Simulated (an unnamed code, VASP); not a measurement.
# Co (Co(0001)): VASP beside the unnamed code

Aim: how closely do two programs agree when they are given the same cell, functional and k mesh?

Program: the unnamed code. Level of theory: plane waves, with VASP 6.6.1 beside it; single point at PBE. Results are calculated unless marked as measured.

## (1) Starting point

The cell holds 4 atoms: 4 Co. Cell: a = 2.489 Å, b = 2.489 Å, c = 21.042 Å, α = 90.0°, β = 90.0°, γ = 60.0°. It derives from Co. As first built, before any earlier steps moved the atoms (in the runner's words): 4 layers of hcp Co, cut at this functional's lattice. Vacuum lies along c.

## (2) VASP: single point, PBE

With cell and atoms fixed, the geometry can't cause a difference; cores, projectors, grids and the points listed under the comparison can.

Lines of VASP's logs that name or quote its potential files are left out.

Contents of INCAR:

```
SYSTEM = Co
PREC = Normal
ENCUT = 440
EDIFF = 1E-06
NELM = 120
ISMEAR = 1
SIGMA = 0.15
LREAL = .FALSE.
ALGO = Fast
GGA = PE
NBANDS = 31
ISPIN = 2
MAGMOM = 2 2 2 2
LASPH = .TRUE.
LMAXMIX = 4
LORBIT = 11
LWAVE = .FALSE.
LCHARG = .FALSE.
KPAR = 8
IDIPOL = 3
LDIPOL = .TRUE.
DIPOL = 0.5 0.5 0.5
LVHAR = .TRUE.
LVACPOTAV = .TRUE.
```

Contents of POSCAR:

```
Co
1.0
    2.4892217854      0.0000000000      0.0000000000
    1.2446108927      2.1557293018      0.0000000000
    0.0000000000      0.0000000000     21.0421269404
Co
4
Selective dynamics
Direct
    0.6666666700      0.6666666700      0.3564278500  F F F
    0.0000000000      0.0000000000      0.4521426200  F F F
    0.6666666700      0.6666666700      0.5499670084  T T T
    0.0000000000      0.0000000000      0.6422816307  T T T
```

Contents of KPOINTS:

```
Automatic mesh
0
Gamma
12 12 1
0 0 0
```

PAW data sets: Co (PBE family, release 64).

Command:

```bash
$ mpirun -np 8 vasp_std
```

Numbers of over 12 decimals in the logs are rounded to 6 here.

What it wrote:

```text
[banner, memory and clock lines left out]
running    8 mpi-ranks, on    1 nodes
 distrk:  each k-point on    1 cores,    8 groups
 distr:  one band on    1 cores,    1 groups

 POSCAR found type information on POSCAR Co
 POSCAR found :  1 types and       4 ions
|                                                                             |
|           W    W    AA    RRRRR   N    N  II  N    N   GGGG   !!!           |
|           W    W   A  A   R    R  NN   N  II  NN   N  G    G  !!!           |
|           W    W  A    A  R    R  N N  N  II  N N  N  G       !!!           |
|           W WW W  AAAAAA  RRRRR   N  N N  II  N  N N  G  GGG   !            |
|           WW  WW  A    A  R   R   N   NN  II  N   NN  G    G                |
|           W    W  A    A  R    R  N    N  II  N    N   GGGG   !!!           |
|                                                                             |
|     For optimal performance we recommend to set                             |
|       NCORE = 2 up to number-of-cores-per-socket                            |
|     NCORE specifies how many cores store one orbital (NPAR=cpu/NCORE).      |
|     This setting can greatly improve the performance of VASP for DFT.       |
|     The default, NCORE=1 might be grossly inefficient on modern             |
|     multi-core architectures or massively parallel machines. Do your        |
|     Unfortunately you need to use the default for GW and RPA                |
|     calculations (for HF NCORE is supported but not extensively tested      |
|     yet).                                                                   |
|                                                                             |

 LDA part: xc-table for (Slater+PW92), standard interpolation
 POSCAR, INCAR and KPOINTS ok, starting setup
 FFT: planning ... GRIDC
 FFT: planning ... GRID_SOFT
 FFT: planning ... GRID
 WAVECAR not read
 entering main loop
       N       E                     dE             d eps       ncg     rms          rms(c)
DAV:   1     0.239624961177E+03    0.23962E+03   -0.14467E+04  2356   0.109E+03
DAV:   2    -0.162523754999E+02   -0.25588E+03   -0.23657E+03  2391   0.261E+02
DAV:   3    -0.304436545436E+02   -0.14191E+02   -0.13722E+02  2706   0.892E+01
DAV:   4    -0.306312109244E+02   -0.18756E+00   -0.18747E+00  2640   0.112E+01
DAV:   5    -0.306377051126E+02   -0.64942E-02   -0.64940E-02  3638   0.136E+00    0.204E+01
RMM:   6    -0.373476416330E+02   -0.67099E+01   -0.36493E+01  2689   0.575E+01    0.400E+01
RMM:   7    -0.344041621990E+02    0.29435E+01   -0.99270E+00  2713   0.268E+01    0.370E+01
RMM:   8    -0.572606649518E+02   -0.22857E+02   -0.44720E+00  2839   0.187E+01    0.572E+01
RMM:   9    -0.278879779988E+02    0.29373E+02   -0.18550E+00  2740   0.124E+01    0.227E+01
RMM:  10    -0.307616838763E+02   -0.28737E+01   -0.43253E+00  2880   0.177E+01    0.331E+01
RMM:  11    -0.259117344523E+02    0.48499E+01   -0.22630E+00  2834   0.139E+01    0.162E+01
RMM:  12    -0.255100051517E+02    0.40173E+00   -0.66359E-01  2820   0.589E+00    0.575E+00
RMM:  13    -0.256711678630E+02   -0.16116E+00   -0.17422E-01  2710   0.335E+00    0.399E+00
RMM:  14    -0.259024798688E+02   -0.23131E+00   -0.34447E-01  2955   0.294E+00    0.247E+00
[...]
RMM:  29    -0.267088152621E+02   -0.70315E-03   -0.36111E-05  2829   0.212E-02    0.149E-02
RMM:  30    -0.267091184092E+02   -0.30315E-03   -0.10643E-05  2480   0.135E-02    0.106E-02
RMM:  31    -0.267093166053E+02   -0.19820E-03   -0.69971E-06  2313   0.891E-03    0.961E-03
RMM:  32    -0.267094132519E+02   -0.96647E-04   -0.35460E-06  2230   0.619E-03    0.845E-03
RMM:  33    -0.267094261151E+02   -0.12863E-04   -0.99620E-07  2073   0.434E-03    0.668E-03
RMM:  34    -0.267094334021E+02   -0.72870E-05   -0.83151E-07  1996   0.350E-03    0.574E-03
RMM:  35    -0.267094344592E+02   -0.10571E-05   -0.21547E-07  1920   0.242E-03    0.403E-03
RMM:  36    -0.267094349794E+02   -0.52014E-06   -0.12132E-07  1741   0.173E-03
|                                                                             |
|           W    W    AA    RRRRR   N    N  II  N    N   GGGG   !!!           |
|           W    W   A  A   R    R  NN   N  II  NN   N  G    G  !!!           |
|           W    W  A    A  R    R  N N  N  II  N N  N  G       !!!           |
|           W WW W  AAAAAA  RRRRR   N  N N  II  N  N N  G  GGG   !            |
|           WW  WW  A    A  R   R   N   NN  II  N   NN  G    G                |
|           W    W  A    A  R    R  N    N  II  N    N   GGGG   !!!           |
|                                                                             |
|     Did not find any points to average over, which means that no vacuum     |
|     field-free region was found. Please increase the size of  your cell     |
|     in the dimension of the dipole correction to obtain accurate            |
|     workfunction values.                                                    |
|                                                                             |

   1 F= -.26709435E+02 E0= -.26710555E+02  d E =0.336053E-02  mag=     6.7952
```

Parts of OUTCAR (step 2):

```text
ion  position               nearest neighbor table
   1  0.667  0.667  0.356-   2 2.47   2 2.47   2 2.47
   2  0.000  0.000  0.452-   1 2.47   1 2.47   1 2.47   3 2.51   3 2.51   3 2.51
   3  0.667  0.667  0.550-   4 2.42   4 2.42   4 2.42   2 2.51   2 2.51   2 2.51
   4  0.000  0.000  0.642-   3 2.42   3 2.42   3 2.42

  LATTYP: Found a hexagonal cell.
 ALAT       =     2.4892217854
 C/A-ratio  =     8.4532953487

 Subroutine GETGRP returns: Found  6 space group operations
 (whereof  6 operations were pure point group operations)

The static configuration has the point symmetry C_3v.

 Found     19 irreducible k-points:

   k-points           NKPTS =     19   k-points in BZ     NKDIM =     19   number of bands    NBANDS=     31

   dimension x,y,z NGX =    14 NGY =   14 NGZ =  108
   dimension x,y,z NGXF=    28 NGYF=   28 NGZF=  216

   ENCUT  =  440.0 eV  32.34 Ry    5.69 a.u.   4.26  4.26 35.99*2*pi/ulx,y,z

   NELECT =      36.0000    total number of electrons

 k-points in reciprocal lattice and weights: Automatic mesh
   0.00000000  0.00000000  0.00000000       0.007
   0.08333333 -0.00000000  0.00000000       0.042
   0.16666667 -0.00000000  0.00000000       0.042
   0.25000000 -0.00000000  0.00000000       0.042
   0.33333333 -0.00000000  0.00000000       0.042
   0.41666667 -0.00000000  0.00000000       0.042
   0.50000000 -0.00000000  0.00000000       0.021
   0.16666667  0.08333333  0.00000000       0.042
   0.25000000  0.08333333  0.00000000       0.083
[...]
-0.41666667  0.25000000  0.00000000       0.083
  -0.33333333  0.33333333  0.00000000       0.014

 dipolmoment           0.000000      0.000000     -0.001873 electrons x Angstroem

 average (electrostatic) potential at core
       1 -87.5160       2 -87.6225       3 -87.6382       4 -87.5119

 E-fermi :   1.0215

 spin component 1
 k-point     1 :       0.0000    0.0000    0.0000
  band No.  band energies     occupation
    ...
     20      -0.0505      1.00000
     21      -0.0505      1.00000
     22       0.0621      1.00000
     23       0.0621      1.00000
     24       0.1981      1.00000
     25       1.1945     -0.03459
     26       5.6964      0.00000
     27       5.7714      0.00000
     28       7.1286      0.00000
     29       8.0064      0.00000
    ...

 k-point     2 :       0.0833   -0.0000    0.0000
  band No.  band energies     occupation
    ...
     20      -0.4187      1.00000
     21      -0.1823      1.00000
     22      -0.0514      1.00000
     23       0.0796      1.00000
     24       0.8670      1.02802
     25       1.9356     -0.00000
     26       5.9232      0.00000
     27       5.9809      0.00000
     28       7.3565      0.00000
     29       8.1796      0.00000
    ...

 k-point     3 :       0.1667   -0.0000    0.0000
  band No.  band energies     occupation
    ...
     19      -0.5175      1.00000
     20      -0.4901      1.00000
     21      -0.0561      1.00000
     22       0.1178      1.00000
     23       0.1628      1.00000
     24       1.7922     -0.00000
     25       3.2475     -0.00000
     26       6.5621      0.00000
     27       6.6406      0.00000
     28       8.0392      0.00000
    ...

 k-point     4 :       0.2500   -0.0000    0.0000
  band No.  band energies     occupation
    ...
     19      -0.3958      1.00000
     20      -0.3952      1.00000
     21      -0.0488      1.00000
     22       0.1582      1.00000
     23       0.7475      1.01342
     24       2.8703     -0.00000
     25       4.7934      0.00000
     26       7.5469      0.00000
     27       7.7845      0.00000
     28       9.1702      0.00000
    ...

 k-point     5 :       0.3333   -0.0000    0.0000
  band No.  band energies     occupation
    ...
     18      -0.1275      1.00000
     19      -0.1153      1.00000
     20      -0.0470      1.00000
     21       0.0440      1.00000
     22       0.2159      1.00000
     23       1.6352     -0.00000
     24       4.1009      0.00000
     25       6.5355      0.00000
     26       8.7247      0.00000
     27       9.3704      0.00000
    ...

 k-point     6 :       0.4167   -0.0000    0.0000
  band No.  band energies     occupation
    ...
     17       0.1343      1.00000
     18       0.2189      1.00000
     19       0.3197      1.00000
     20       0.3689      1.00000
     21       0.9043      0.98517
     22       1.0823      0.18652
     23       2.8426     -0.00000
     24       4.9227      0.00000
     25       7.8955      0.00000
     26       8.0912      0.00000
    ...

  Total       -1.4352197     -1.4352197     -0.7881265      0.0000000     -0.0000000      0.0000000
  in kB      -20.3648638    -20.3648638    -11.1830191      0.0000000     -0.0000000      0.0000000
  external PRESSURE =     -17.3042489 kB  Pullay stress =       0.0000000 kB

  energy-cutoff  :      440.00
  volume of cell :      112.91
      direct lattice vectors                 reciprocal lattice vectors
     2.489221785  0.000000000  0.000000000     0.401731981 -0.231940068  0.000000000
     1.244610893  2.155729302  0.000000000     0.000000000  0.463880135  0.000000000
     0.000000000  0.000000000 21.042126940     0.000000000  0.000000000  0.047523713

 POSITION                                       TOTAL-FORCE (eV/Angst)
 -----------------------------------------------------------------------------------
      2.48922      1.43715      7.50000         0.000000      0.000000      0.413993
      0.00000      0.00000      9.51404        -0.000000      0.000000     -0.450152
      2.48922      1.43715     11.57248         0.000000     -0.000000      0.018166
      0.00000      0.00000     13.51497         0.000000     -0.000000      0.017993
 -----------------------------------------------------------------------------------
    total drift:                                0.000000      0.000000     -0.006297

  FREE ENERGIE OF THE ION-ELECTRON SYSTEM (eV)
  ---------------------------------------------------
  free  energy   TOTEN  =       -26.7094349794 eV

  energy  without entropy=      -26.7127955064  energy(sigma->0) =      -26.71055516

 vacuum level on the upper side and lower side of the slab         5.934         5.994

 total charge
# of ion       s       p       d       tot
------------------------------------------
    1        0.479   0.403   7.228   8.110
    2        0.485   0.514   7.256   8.255
    3        0.493   0.531   7.268   8.292
    4        0.488   0.419   7.244   8.150
--------------------------------------------------
tot          1.944   1.867  28.995  32.807

 magnetization (x)
# of ion       s       p       d       tot
------------------------------------------
    1       -0.012  -0.044   1.801   1.745
    2       -0.013  -0.051   1.768   1.704
    3       -0.013  -0.051   1.757   1.692
    4       -0.012  -0.044   1.784   1.728
--------------------------------------------------
tot         -0.050  -0.190   7.110   6.869

[... 6 further parts left out ...]
```

(Continued in part 2 of 2.)

[Lines on the potential files, build, host, timing and source positions are cut from VASP's logs without a mark.]

[Logs are printed without paths, hosts, clocks, repeated set-up lines and the standing remarks that a program may print on its own settings, such as how far it seeks lower states.]

[Hosts, paths, dates, database ids (printed as entryN), source tags and the programs' standing remarks are cut or masked in the printed files.]
